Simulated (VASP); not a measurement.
Here is the system:

```
CELL_PARAMETERS angstrom
      0.00000     2.64044     2.64044
      2.64044     0.00000     2.64044
      2.64044     2.64044     0.00000
ATOMIC_POSITIONS crystal
  Yb 0.00000 0.00000 0.00000
```

Level of theory: PBEsol GGA, VASP's PBE PAW potentials (set 64) (plane waves; VASP). Numerical set-up: 480 eV cut-off, 8×8×8 Γ-centred mesh, Gaussian smearing of 0.050 eV, potentials Yb_2.

The 4f electrons are frozen in the core of the lanthanide potential, so Yb is held divalent with a filled 4f shell, and the rise of its valence under pressure is missing. Energy and stress use the plane-wave basis of the starting cell.

Problem. The ions, cell shape and volume at an external pressure of 10.0 GPa are relaxed. What does this cell relax into?

Solution. 
```
CELL_PARAMETERS angstrom
      0.00000     2.34816     2.34816
      2.34816     0.00000     2.34816
      2.34816     2.34816     0.00000
ATOMIC_POSITIONS crystal
  Yb 0.00000 0.00000 0.00000
```
Space group Fm-3m (225), at a tolerance of 0.03 Å.

Problem. How do energy and volume change from the first to the last step?

Solution. The energy (σ→0) changes by +279.9 meV/atom and the volume by -29.7 %, in 3 ionic steps.

| step | E(σ→0) (eV) | max force (eV/Å) | pressure (GPa) | volume (Å³) |
|---|---|---|---|---|
| 1 | -1.7592 | 0.000 | -0.02 | 36.82 |
| 2 | -1.4768 | 0.000 | 10.07 | 25.86 |
| 3 | -1.4792 | 0.000 | 10.04 | 25.89 |

The compound is Yb in the fcc structure. This run relaxes it under an external pressure of 10 GPa, where real Yb is bcc, so the compressed fcc cell is hypothetical. Symmetry was kept, so distortions that lower it aren't found.
